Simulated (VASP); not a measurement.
A convergence study with VASP on MgF2 (rutile): a few settings are varied, all else stays as given below, so the limit is that of these other settings. The cell's lengths are 1 % over those of the tabulated start and one atom is moved, so it is off equilibrium.

```xyz
6
Lattice="4.6662 0.0000 0.0000 0.0000 4.6662 0.0000 0.0000 0.0000 3.0805" Properties=species:S:1:pos:R:3 pbc="T T T"
Mg     0.0000     0.0000     0.0000
Mg     2.3331     2.3331     1.5402
F      1.4139     1.4139     0.0000
F      3.7470     0.9192     1.5402
F      0.9192     3.7470     1.5402
F      3.3129     3.2523     0.0000
```

All values below come from PBE GGA, VASP's PBE PAW potentials (set 64) (plane waves; VASP). The last row used: 700 eV cut-off, 4×4×6 Γ-centred mesh, Gaussian smearing of 0.050 eV, potentials Mg F.

| setting | E (eV/atom) | pressure (GPa) | largest force (eV/Å) | electronic steps |
|---|---|---|---|---|
| ALGO = Normal, EDIFF = 1E-2 | -5.2580 | 0.29 | 0.540 | 9 |
| ALGO = Normal, EDIFF = 1E-3 | -5.2581 | 0.12 | 0.544 | 10 |
| ALGO = Normal, EDIFF = 1E-4 | -5.2581 | 0.53 | 0.542 | 11 |
| ALGO = Normal, EDIFF = 1E-5 | -5.2581 | 0.53 | 0.542 | 11 |
| ALGO = Normal, EDIFF = 1E-6 | -5.2581 | 0.51 | 0.542 | 13 |
| ALGO = Normal, EDIFF = 1E-8 | -5.2581 | 0.49 | 0.542 | 16 |
| ALGO = Normal, EDIFF = 1E-9 | -5.2581 | 0.49 | 0.542 | 18 |
| ALGO = Fast, EDIFF = 1E-2 | -5.2580 | 3.89 | 0.531 | 9 |
| ALGO = Fast, EDIFF = 1E-3 | -5.2581 | -0.63 | 0.540 | 11 |
| ALGO = Fast, EDIFF = 1E-4 | -5.2581 | 0.26 | 0.541 | 12 |
| ALGO = Fast, EDIFF = 1E-5 | -5.2581 | 0.42 | 0.541 | 13 |
| ALGO = Fast, EDIFF = 1E-6 | -5.2581 | 0.49 | 0.542 | 16 |
| ALGO = Fast, EDIFF = 1E-7 | -5.2581 | 0.49 | 0.542 | 17 |
| ALGO = Fast, EDIFF = 1E-8 | -5.2581 | 0.49 | 0.542 | 18 |
| ALGO = Fast, EDIFF = 1E-9 | -5.2581 | 0.49 | 0.542 | 20 |
| ALGO = All, EDIFF = 1E-2 | -5.2580 | 0.25 | 0.543 | 11 |
| ALGO = All, EDIFF = 1E-3 | -5.2581 | 0.58 | 0.545 | 12 |
| ALGO = All, EDIFF = 1E-4 | -5.2581 | 0.49 | 0.542 | 13 |
| ALGO = All, EDIFF = 1E-5 | -5.2581 | 0.49 | 0.542 | 15 |
| ALGO = All, EDIFF = 1E-6 | -5.2581 | 0.49 | 0.542 | 16 |
| ALGO = All, EDIFF = 1E-7 | -5.2581 | 0.49 | 0.542 | 17 |
| ALGO = All, EDIFF = 1E-8 | -5.2581 | 0.49 | 0.542 | 19 |
| ALGO = All, EDIFF = 1E-9 | -5.2581 | 0.49 | 0.542 | 20 |

Left out are rungs that failed or repeat a setting and relaxations that didn't move; long series are thinned to 24 rows.

The compound is MgF2 in the rutile structure. The cell was not relaxed at this level, it is distorted from the ideal structure.
